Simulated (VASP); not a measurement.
Method: LDA (Ceperley-Alder, Perdew-Zunger), VASP's LDA PAW potentials (set 64) (plane waves; VASP 6.6.1).

The input files of a VASP run:

**INCAR**
```
SYSTEM  =  Os
PREC  =  Accurate; ENCUT  =  520; LREAL  =  .False.
LASPH  =  .True.; ICHARG  =  11
EDIFF  =  1E-7; NELM  =  100; ALGO  =  Normal
LMAXMIX  =  6
ISMEAR  =  0; SIGMA  =  0.05
LWAVE  =  .False.; LCHARG  =  .False.; LORBIT  =  11
```

KPOINTS:
```
k-points along high-symmetry lines
10
Line-mode
Reciprocal
  0.000000   0.000000   0.000000 ! GAMMA
  0.000000   0.500000   0.000000 ! M

  0.000000   0.500000   0.000000 ! M
 -0.333333   0.666667   0.000000 ! K

 -0.333333   0.666667   0.000000 ! K
  0.000000   0.000000   0.000000 ! GAMMA

  0.000000   0.000000   0.000000 ! GAMMA
  0.000000   0.000000   0.500000 ! A

  0.000000   0.000000   0.500000 ! A
  0.000000   0.500000   0.500000 ! L

  0.000000   0.500000   0.500000 ! L
 -0.333333   0.666667   0.500000 ! H

 -0.333333   0.666667   0.500000 ! H
  0.000000   0.000000   0.500000 ! A

  0.000000   0.500000   0.500000 ! L
  0.000000   0.500000   0.000000 ! M

 -0.333333   0.666667   0.500000 ! H
 -0.333333   0.666667   0.000000 ! K
```

File POSCAR:
```
Os
1
    1.3597766167    -2.3552018387     0.0000000000
    1.3597766167     2.3552018387     0.0000000000
    0.0000000000     0.0000000000     4.2870489777
Os
2
Direct
  0.3333330000   0.6666670000   0.2500000000
  0.6666670000   0.3333330000   0.7500000000
```

POTCAR, in this order: Os (LDA.64 set). Program: vasp_std. Read from the step before: CHGCAR.

What VASP printed:

File OUTCAR:
```
 ion  position               nearest neighbor table
   1  0.333  0.667  0.250-   2 2.66   2 2.66   2 2.66   2 2.66   2 2.66   2 2.66
   2  0.667  0.333  0.750-   1 2.66   1 2.66   1 2.66   1 2.66   1 2.66   1 2.66
  LATTYP: Found a hexagonal cell.
 ALAT       =     2.7195529317
 C/A-ratio  =     1.5763800468
 Subroutine PRICEL returns:
 Original cell was already a primitive cell.
 Subroutine GETGRP returns: Found 24 space group operations
The static configuration has the point symmetry D_3d.
 The point group associated with its full space group is D_6h.
The dynamic configuration has the point symmetry D_3d.
 Subroutine INISYM returns: Found 24 space group operations
   k-points           NKPTS =     90   k-points in BZ     NKDIM =     90   number of bands    NBANDS=     12
   number of dos      NEDOS =    301   number of ions     NIONS =      2
   total plane-waves  NPLWV =  12800
   dimension x,y,z NGX =    20 NGY =   20 NGZ =   32
   dimension x,y,z NGXF=    40 NGYF=   40 NGZF=   64
   ions per type =               2
   PREC   = accura    normal or accurate (medium, high low for compatibility)
   ISTART =      0    job   : 0-new  1-cont  2-samecut
   ICHARG =     11    charge: 1-file 2-atom 10-const
   ISPIN  =      1    spin polarized calculation?
   LNONCOLLINEAR =      F non collinear calculations
   LSORBIT =      F    spin-orbit coupling
   INIWAV =      1    electr: 0-lowe 1-rand  2-diag
   ENCUT  =  520.0 eV  38.22 Ry    6.18 a.u.   5.06  5.06  7.97*2*pi/ulx,y,z
   NELM   =    100;   NELMIN=  2; NELMDL= -5     # of ELM steps
   EDIFF  = 0.1E-06   stopping-criterion for ELM
   LREAL  =      F    real-space projection
   NLSPLINE    = F    spline interpolate recip. space projectors
   LMAXMIX     =    6 max onsite mixed and CHGCAR
   VOSKOWN=      0    Vosko Wilk Nusair interpolation
   EDIFFG = 0.1E-05   stopping-criterion for IOM
   NSW    =      0    number of steps for IOM
   NBLOCK =      1;   KBLOCK =      1    inner block; outer block
   IBRION =     -1    ionic relax: 0-MD 1-quasi-New 2-CG
   NFREE  =      0    steps in history (QN), initial steepest desc. (CG)
   ISIF   =      2    stress and relaxation
   ISYM   =      2    0-nonsym 1-usesym 2-fastsym
...
```

**OSZICAR**
```
       N       E                     dE             d eps       ncg     rms          rms(c)
DAV:   1     0.104818907932E+03    0.10482E+03   -0.78143E+03  2160   0.128E+03
DAV:   2    -0.182398481581E+02   -0.12306E+03   -0.11082E+03  2320   0.393E+02
DAV:   3    -0.253339408168E+02   -0.70941E+01   -0.65492E+01  2616   0.785E+01
DAV:   4    -0.254774836816E+02   -0.14354E+00   -0.14215E+00  2364   0.114E+01
DAV:   5    -0.254791260311E+02   -0.16423E-02   -0.16420E-02  2420   0.983E-01
DAV:   6    -0.254791722686E+02   -0.46238E-04   -0.46236E-04  2516   0.136E-01
DAV:   7    -0.254791737140E+02   -0.14454E-05   -0.14451E-05  2472   0.192E-02
DAV:   8    -0.254791737747E+02   -0.60709E-07   -0.60797E-07  2128   0.348E-03
   1 F= -.25479174E+02 E0= -.25478605E+02  d E =-.113814E-02
```

File OUTCAR:
```
 val. band max:        9.7922346991   @ k =  -0.3333   0.6667   0.2778

 cond. band min:       9.8566056814   @ k =   0.0000   0.0000   0.0000



 k-point     1 :       0.0000    0.0000    0.0000
  band No.  band energies     occupation
      1      -1.3538      2.00000
      2       1.7394      2.00000
      3       6.5184      2.00000
      4       6.5184      2.00000
      5       6.8069      2.00000
      6       7.3898      2.00000
      7       7.3898      2.00000
      8       8.0401      2.00000
      9       8.0401      2.00000
     10       9.8566      0.67494
     11      11.4003      0.00000
     12      11.4003      0.00000

 k-point     2 :       0.0000    0.0556    0.0000
  band No.  band energies     occupation
      1      -1.2256      2.00000
      2       1.8532      2.00000
      3       6.2299      2.00000
      4       6.6313      2.00000
      5       7.0607      2.00000
      6       7.3126      2.00000
      7       7.4952      2.00000
      8       7.8889      2.00000
      9       7.9471      2.00000
     10       9.1953      2.00000
     11      11.4666      0.00000
     12      12.2467      0.00000

 k-point     3 :       0.0000    0.1111    0.0000
  band No.  band energies     occupation
      1      -0.8518      2.00000
      2       2.1717      2.00000
      3       5.7987      2.00000
      4       6.9656      2.00000
      5       7.0771      2.00000
      6       7.2981      2.00000
      7       7.4651      2.00000
      8       7.7009      2.00000
      9       7.8070      2.00000
     10       8.4910      2.00000
     11      11.6349      0.00000
     12      13.6512      0.00000

 k-point     4 :       0.0000    0.1667    0.0000
  band No.  band energies     occupation
      1      -0.2677      2.00000
      2       2.6086      2.00000
      3       5.3918      2.00000
      4       6.3666      2.00000
      5       6.8067      2.00000
      6       7.3693      2.00000
      7       7.5080      2.00000
...
```

The density is held fixed in this step, so its total energy and stress have no physical meaning. Unless said otherwise, spin-orbit coupling is left out, though it shifts the bands of the heavy elements here.

The crystal is Os in the hcp structure, a metal: the "val. band max" and "cond. band min" lines don't mark a band gap. The occupations here are filled over the points of the path alone, so the Fermi level should be taken from a run on a regular mesh. It was relaxed first.
